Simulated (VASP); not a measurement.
Calculation: RPBE GGA, VASP's PBE PAW potentials (set 64) (plane waves; VASP).

Input for VASP

**KPOINTS**
```
Automatic mesh
0
Gamma
7 7 2
0 0 0
```

**INCAR**
```
ALGO=Normal
EDIFF=1E-6
EDIFFG=-0.02
ENCUT=520
GGA=RP
IBRION=2
ISIF=3
ISMEAR=0
LASPH=.TRUE.
LCHARG=.FALSE.
LMAXMIX=4
LREAL=.FALSE.
LWAVE=.FALSE.
NELM=100
NSW=60
PREC=Accurate
SIGMA=0.05
SYSTEM=MoSe2
```

File POSCAR:
```
MoSe2
1
    1.6751130122    -2.9013812870     0.0000000000
    1.6751130122     2.9013812870    -0.0000000000
   -0.0000000000     0.0000000000    15.4091242449
Mo Se
2 4
Direct
  0.3333330000   0.6666670000   0.2500000000
  0.6666670000   0.3333330000   0.7500000000
  0.3333330000   0.6666670000   0.8585875763
  0.6666670000   0.3333330000   0.3585875763
  0.6666670000   0.3333330000   0.1414124237
  0.3333330000   0.6666670000   0.6414124237
```

POTCAR, in this order: Mo_sv Se (PBE.64 set). Program: vasp_std.

Energy and stress use the plane-wave basis of the starting cell. Without a dispersion term in the relaxation, distances and binding between the weakly bound layers, chains or molecules are unreliable, and so is what depends on them.

Estimate the energy per atom (σ→0).

| Quantity | Result |
|---|---|
| energy per atom (σ→0) | -6.260 eV/atom |

### OSZICAR
```
...
DAV:   4    -0.375602397979E+02    0.21295E-02   -0.99910E-03  1135   0.519E-01    0.117E-01
DAV:   5    -0.375599918486E+02    0.24795E-03   -0.63005E-04  1188   0.104E-01    0.627E-02
DAV:   6    -0.375598596728E+02    0.13218E-03   -0.14511E-04  1199   0.498E-02    0.232E-02
DAV:   7    -0.375597963991E+02    0.63274E-04   -0.75339E-05  1006   0.346E-02    0.792E-03
DAV:   8    -0.375597884066E+02    0.79925E-05   -0.10889E-05  1143   0.137E-02    0.326E-03
DAV:   9    -0.375597871892E+02    0.12174E-05   -0.19951E-06   967   0.685E-03    0.105E-03
DAV:  10    -0.375597870501E+02    0.13910E-06   -0.13063E-07   601   0.208E-03
  17 F= -.37559787E+02 E0= -.37559787E+02  d E =-.727399E-02
```

The compound is MoSe2 in the 2H layered structure. This run relaxes it. Symmetry was kept, so distortions that lower it aren't found. The start is the result of an earlier pass. In this run c still grew from 15.41 to 16.91 Å: RPBE without dispersion barely binds the layers, so the final spacing and volume are where the optimiser stopped, not equilibrium values.
